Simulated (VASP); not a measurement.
Method: PBE GGA, VASP's PBE PAW potentials (set 64) (plane waves; VASP).

VASP ran on this input.

**KPOINTS**
```
Automatic mesh
0
Gamma
10 10 10
0 0 0
```

POSCAR:
```
SiC
4.37940
  0.0000000000   0.4999999552   0.4999999552
  0.4999999552   0.0000000000   0.4999999552
  0.4999999552   0.4999999552   0.0000000000
Si C
1 1
Direct
  0.0456683605  -0.0456683605   0.0456683605
  0.2500000000   0.2500000000   0.2500000000
```

### INCAR
```
ALGO=Normal
PREC=Accurate
ISMEAR=0   ! Gaussian
ISIF=2   ! forces and stress, cell fixed
LASPH=.TRUE.
EDIFF=1E-7
NELM=100   ! most electronic steps
LCHARG=.FALSE.
LWAVE=.FALSE.
ENCUT=600   ! plane-wave cut-off (eV)
SIGMA=0.05
GGA=PE
SYSTEM=SiC
LREAL=.FALSE.   ! projection in real space or not
```

POTCAR, in this order: Si C (PBE.64 set). Program: vasp_std.

The resulting files:

### OUTCAR
```
 ion  position               nearest neighbor table
   1  0.046  0.954  0.046-   2 1.79   2 1.79   2 2.02   2 2.02
   2  0.250  0.250  0.250-   1 1.79   1 1.79   1 2.02   1 2.02
  LATTYP: Found a face centered cubic cell.
 ALAT       =     4.3793996078
 Subroutine PRICEL returns:
 Original cell was already a primitive cell.
 Subroutine GETGRP returns: Found  4 space group operations
The static configuration has the point symmetry C_2v.
The dynamic configuration has the point symmetry C_2v.
 Subroutine INISYM returns: Found  4 space group operations
 Subroutine IBZKPT returns following result:
 Found    171 irreducible k-points:

 Following reciprocal coordinates:
            Coordinates               Weight
  0.000000  0.000000  0.000000      1.000000
  0.100000  0.000000  0.000000      4.000000
  0.000000  0.100000  0.000000      4.000000
  0.200000  0.000000  0.000000      4.000000
  0.000000  0.200000  0.000000      4.000000
  0.300000  0.000000  0.000000      4.000000
  0.000000  0.300000  0.000000      4.000000
  0.400000  0.000000  0.000000      4.000000
  0.000000  0.400000  0.000000      4.000000
  0.500000  0.000000  0.000000      2.000000
  0.000000  0.500000  0.000000      2.000000
  0.100000  0.100000  0.000000      4.000000
  0.100000  0.000000  0.100000      2.000000
  0.200000  0.100000  0.000000      8.000000
  0.000000  0.200000  0.100000      8.000000
  0.100000  0.000000  0.200000      4.000000
  0.200000  0.100000  0.200000      4.000000
  0.300000  0.100000  0.000000      8.000000
  0.000000  0.300000  0.100000      8.000000
  0.100000  0.000000  0.300000      4.000000
  0.300000  0.200000  0.300000      4.000000
  0.400000  0.100000  0.000000      8.000000
  0.000000  0.400000  0.100000      8.000000
  0.100000  0.000000  0.400000      4.000000
...
```

### OSZICAR
```
       N       E                     dE             d eps       ncg     rms          rms(c)
DAV:   1     0.764370845298E+01    0.76437E+01   -0.44746E+03  2792   0.960E+02
DAV:   2    -0.162286624049E+02   -0.23872E+02   -0.23002E+02  3984   0.116E+02
DAV:   3    -0.166415040220E+02   -0.41284E+00   -0.41284E+00  3104   0.192E+01
DAV:   4    -0.166429504044E+02   -0.14464E-02   -0.14464E-02  4464   0.125E+00
DAV:   5    -0.166429508274E+02   -0.42298E-06   -0.42290E-06  3168   0.183E-02    0.897E+00
DAV:   6    -0.147607502209E+02    0.18822E+01   -0.81710E+00  2896   0.162E+01    0.386E+00
DAV:   7    -0.147082199271E+02    0.52530E-01   -0.34406E-01  4384   0.427E+00    0.180E+00
DAV:   8    -0.146995864425E+02    0.86335E-02   -0.21008E-02  2824   0.134E+00    0.174E-01
DAV:   9    -0.146998623807E+02   -0.27594E-03   -0.10924E-03  4464   0.289E-01    0.109E-01
DAV:  10    -0.146999671849E+02   -0.10480E-03   -0.24640E-04  3608   0.126E-01    0.257E-02
DAV:  11    -0.146999705177E+02   -0.33328E-05   -0.31935E-05  3632   0.398E-02    0.100E-02
DAV:  12    -0.146999710177E+02   -0.49993E-06   -0.20534E-06  3336   0.133E-02    0.981E-04
DAV:  13    -0.146999711115E+02   -0.93794E-07   -0.85406E-08  2712   0.274E-03
   1 F= -.14699971E+02 E0= -.14699971E+02  d E =-.148319E-13
```

### OUTCAR
```
------------------------ aborting loop because EDIFF is reached ----------------------------------------
  FORCE on cell =-STRESS in cart. coord.  units (eV):
  Direction    XX          YY          ZZ          XY          YZ          ZX
  --------------------------------------------------------------------------------------
  Total        0.8524923     -0.0302413      0.8524923      0.0000000      0.0000000      1.5752058
  in kB       65.0455092     -2.3074249     65.0455092      0.0000000      0.0000000    120.1888391
  external PRESSURE =      42.5945312 kB  Pullay stress =       0.0000000 kB
  volume of cell :       21.00
      direct lattice vectors                 reciprocal lattice vectors
     0.000000000  2.189699804  2.189699804    -0.228341802  0.228341802  0.228341802
     2.189699804  0.000000000  2.189699804     0.228341802 -0.228341802  0.228341802
     2.189699804  2.189699804  0.000000000     0.228341802  0.228341802 -0.228341802
 POSITION                                       TOTAL-FORCE (eV/Angst)
 -----------------------------------------------------------------------------------
      2.18970      0.20000      2.18970         0.000000     -3.529947      0.000000
      1.09485      1.09485      1.09485         0.000000      3.529947      0.000000
 -----------------------------------------------------------------------------------
    total drift:                               -0.000000      0.000111     -0.000000
  FREE ENERGIE OF THE ION-ELECTRON SYSTEM (eV)
  ---------------------------------------------------
  free  energy   TOTEN  =       -14.6999711115 eV

  energy  without entropy=      -14.6999711115  energy(sigma->0) =      -14.69997111
```
(Selected blocks of OUTCAR.)

The compound is SiC in the zinc blende structure. This cell was strained or had an atom moved on purpose.
